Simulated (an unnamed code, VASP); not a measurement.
# Cross-check of ZrO2 (zirconia glass) between VASP and the unnamed code, part 2 of 2

Wanted: the spread between two codes on one cell, functional and k mesh. Of the first pair: The structure shown is the start of the unnamed-code relaxation below; VASP solves that cell, so the two are compared at the walk's first step.

VASP 6.6.1 and the unnamed code.

So far. Step 3 (VASP: single point, PBE, start cell, pair 1): The run ends at a pressure of 0.54 GPa, with forces up to 1.4 eV/Å.

## Step 6: VASP: single point, PBE, relaxed cell, pair 2

Level of this step: PBE; plane waves and PAW (Zr_sv, O) (VASP).

The same cell, functional, mesh and smearing now go to VASP, with its own data sets.

Contents of INCAR:

```
SYSTEM = ZrO2
PREC = Accurate
ENCUT = 600
EDIFF = 1E-06
NELM = 120
ISMEAR = -1
SIGMA = 0.05
LREAL = Auto
ALGO = Normal
GGA = PE
NBANDS = 172
LASPH = .TRUE.
LORBIT = 11
LWAVE = .FALSE.
LCHARG = .FALSE.
ISIF = 2
GGA_COMPAT = .FALSE.
EFERMI = MIDGAP
KPAR = 4
```

Contents of POSCAR:

```
ZrO2
1.0
    7.7716514343      0.0982583578      0.6527429197
    0.0982583578      8.2327688215      0.4838574561
    0.6527429197      0.4838574561      7.1663220774
Zr O
12 24
Direct
    0.1337619253      0.1908290417      0.8772763410
    0.1021778346      0.7625761361      0.1816348372
    0.6503775682      0.6514895443      0.3233694017
    0.5205876234      0.8860711825      0.8837418897
    0.4346351265      0.3473162083      0.0636909753
    0.3179153951      0.0667504853      0.4413140417
    0.2319643210      0.5279990332      0.6212631060
    0.7755923935      0.0456375465      0.1951127426
    0.9769616684      0.3684289574      0.3098924035
    0.8345146909      0.5163221831      0.8823910267
    0.9180365307      0.8977476315      0.6226170891
    0.6187882684      0.2232413267      0.6277306397
    0.6041258421      0.8716695253      0.1493361973
    0.5100004519      0.9903982367      0.5969018634
    0.9037452514      0.2821708166      0.0714547245
    0.2425484894      0.4236711631      0.9081095888
    0.4466220346      0.6542684633      0.5218523519
    0.8488069960      0.1318984672      0.4335505880
    0.9162769495      0.5918316928      0.1296945275
    0.1698437807      0.8837152033      0.3867650744
    0.6334129914      0.3688924170      0.8336264237
    0.1191389481      0.0451790834      0.6713770763
    0.0017228715      0.3672636732      0.7037834064
    0.2063798561      0.2331423258      0.2519876712
    0.8362786030      0.8222365355      0.3753126082
    0.7394548850      0.4325884002      0.4579121438
    0.5827138127      0.5303521858      0.1182403975
    0.3059366011      0.7597997033      0.9831550297
    0.3966532619      0.1241911058      0.9212803663
    0.3559007578      0.2898802863      0.5837283633
    0.7508305759      0.0468080927      0.8012247577
    0.0131010931      0.9814799454      0.0470926468
    0.7157987897      0.7312658895      0.7748712691
    0.1484296170      0.5423964552      0.3556658392
    0.0367520960      0.6828051398      0.7301358524
    0.5461710981      0.1809219162      0.2530177384
```

Contents of KPOINTS:

```
Automatic mesh
0
Gamma
2 2 2
0 0 0
```

Potentials, in the order of the species: Zr_sv and O (PBE family, release 64).

Started as:

```sh
$ mpirun -np 4 vasp_std
```

Output:

```text
[... set-up lines as in an earlier step ...]
 entering main loop
       N       E                     dE             d eps       ncg     rms          rms(c)
DAV:   1     0.324197837925E+04    0.32420E+04   -0.17226E+05  2752   0.189E+03
DAV:   2    -0.893802667531E+02   -0.33314E+04   -0.32181E+04  3256   0.513E+02
DAV:   3    -0.389456483979E+03   -0.30008E+03   -0.29860E+03  3384   0.147E+02
DAV:   4    -0.413159985173E+03   -0.23704E+02   -0.23681E+02  4752   0.328E+01
[...]
DAV:  15    -0.342318695188E+03   -0.77289E-05   -0.10857E-04  3952   0.289E-02    0.162E-02
DAV:  16    -0.342318696744E+03   -0.15565E-05   -0.14135E-05  3208   0.108E-02    0.736E-03
DAV:  17    -0.342318696603E+03    0.14119E-06   -0.20992E-06  2392   0.425E-03
   1 F= -.34231870E+03 E0= -.34231870E+03  d E =-.169772E-16
```

Parts of OUTCAR (step 6):

```text
  Total        0.7695455      0.7254109      0.4126843      0.0986718      0.0861682      0.1369338
  in kB        2.7206428      2.5646097      1.4589995      0.3488433      0.3046380      0.4841143
  external PRESSURE =       2.2480840 kB  Pullay stress =       0.0000000 kB

 POSITION                                       TOTAL-FORCE (eV/Angst)
 -----------------------------------------------------------------------------------
      1.63094      2.00867      6.46649        -0.008446     -0.015085      0.018905
      0.98758      6.37604      1.73733        -0.033741     -0.016754     -0.000883
      5.32960      5.58393      3.05713         0.033741      0.016754      0.000883
      4.70975      7.77358      7.10172         0.009891     -0.003323     -0.003414
      3.45353      2.93290      0.90819        -0.008975      0.002238      0.020297
      2.76535      0.79431      3.40241         0.008975     -0.002238     -0.020297
      2.26015      4.67029      4.85906        -0.009891      0.003323      0.003414
      6.15948      0.54634      1.92659        -0.001573      0.010327     -0.009125
      7.83109      3.27913      3.03676         0.001573     -0.010327      0.009125
      7.11226      4.75971      7.11805         0.001956     -0.004349      0.017602
      7.62928      7.78241      5.49550        -0.001956      0.004349     -0.017602
      5.24069      2.20243      5.01045         0.008446      0.015085     -0.018905
      4.87818      7.30787      1.88629        -0.020423     -0.012627     -0.000381
      4.45048      8.49265      5.08970         0.013324     -0.021276      0.002841
[...]
-----------------------------------------------------------------------------------
    total drift:                                0.143084     -0.413419     -0.185022

  FREE ENERGIE OF THE ION-ELECTRON SYSTEM (eV)
  ---------------------------------------------------
  free  energy   TOTEN  =      -342.3186966031 eV

  energy  without entropy=     -342.3186966031  energy(sigma->0) =     -342.31869660

[... 1 part as in an earlier step ...]

[... 2 further parts left out ...]
[key lines of the parts left out:]
E-fermi :   6.9425
```

The run ends at a pressure of 0.22 GPa, with forces up to 0.038 eV/Å.

## Step 7: Side by side

What differs besides the data sets and the points named for the pairs above, as far as they apply: the cutoff is 420 eV in the unnamed code and 600 eV in VASP (PREC = Accurate, projectors in real space); the unnamed code's pressure holds a Pulay correction, VASP's none. Total energies have different zeros and are not compared.

Compared:

```
              quantity  unnamed  VASP  difference
        pressure (GPa)    0.07   0.22       -0.15
gap on the k mesh (eV)   3.925  3.915      +0.009
```

The largest component of a force difference here is 43 meV/Å. A gap on the mesh is an upper bound, since the band edges may lie between its points.

## Step 8: Results

```
r.m.s. force difference (single point, PBE, start cell, pair 1)   : 3.1 % of the r.m.s. force
r.m.s. force difference (single point, PBE, relaxed cell, pair 2) : 13 meV/Å
```

The r.m.s. force difference is 13 meV/Å (single point, PBE, relaxed cell, pair 2), at about the 12 meV/Å picked in this series as the mark of a large difference. What causes the difference of the single point, PBE, relaxed cell, pair 2 pair stays open here. How closely two codes agree says nothing of how well the functional describes the real material.

[Lines on the potential files, build, host, timing and source positions are cut from VASP's logs without a mark.]

[Logs are printed without paths, hosts, clocks, repeated set-up lines and the standing remarks that a program may print on its own settings, such as how far it seeks lower states.]

[Hosts, paths, dates, database ids (printed as entryN), source tags and the programs' standing remarks are cut or masked in the printed files.]

[VASP runs that did not converge can be left out without a line of their own.]
